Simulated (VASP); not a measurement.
Calculation: PBE0 hybrid, VASP's PBE PAW potentials (set 64) (plane waves; VASP).

Input for VASP

**KPOINTS**
```
Automatic mesh
0
Gamma
3 3 3
0.5 0.5 0.5
```

INCAR:
```
! general
SYSTEM   = CaF2
PREC     = Accurate
ENCUT    = 400
LREAL    = .FALSE.
LASPH    = .TRUE.   ! aspherical one-centre terms
ISYM     = 3

! electronic loop
EDIFF    = 1E-6
NELM     = 100
ALGO     = Normal   ! blocked Davidson

! smearing
ISMEAR   = 0   ! Gaussian
SIGMA    = 0.05   ! width (eV)

! functional
GGA      = PE
LHFCALC  = .TRUE.
AEXX     = 0.25
HFRCUT   = -1
PRECFOCK = Fast

! ions
ISIF     = 2

! output
LWAVE    = .FALSE.
LCHARG   = .FALSE.
```

File POSCAR:
```
CaF2
5.516050
  0.0000000000   0.5000000000   0.5000000000
  0.5000000000   0.0000000000   0.5000000000
  0.5000000000   0.5000000000   0.0000000000
Ca F
1 2
Cartesian
  0.0026650000  -0.0051515000   0.0047545000
  0.7457545000   0.7521265000   0.7508430000
  0.2515805000   0.2530250000   0.2444025000
```

POTCAR, in this order: Ca_sv F (PBE.64 set). Program: vasp_std.

Q: What will the output report for the number of irreducible k-points (NKPTS), largest plane-wave count, number of space-group operations, FFT grid (NGX, NGY, NGZ)?

A: 
```json
{
  "number of irreducible k-points (NKPTS)": "56",
  "largest_plane_wave_count": "778",
  "number_of_space_group_operations": "1",
  "FFT grid (NGX, NGY, NGZ)": "28 × 28 × 28"
}
```

The structure comes from a computed database's CaF2 entry; how it stands against other phases isn't given here. The cell was not relaxed at this level, atoms are displaced from their ideal sites. The k-mesh is coarse (spacing up to 0.66 per Å, 2π included), so the numbers may not be converged in it. The run is one of a series of settings (AEXX = 0.25, HFRCUT = -1, ISYM = 3, LHFCALC = .TRUE., PRECFOCK = Fast, KPOINTS 3×3×3 Γ-centred mesh shifted by (0.5, 0.5, 0.5) against the base run), some of them coarse on purpose.
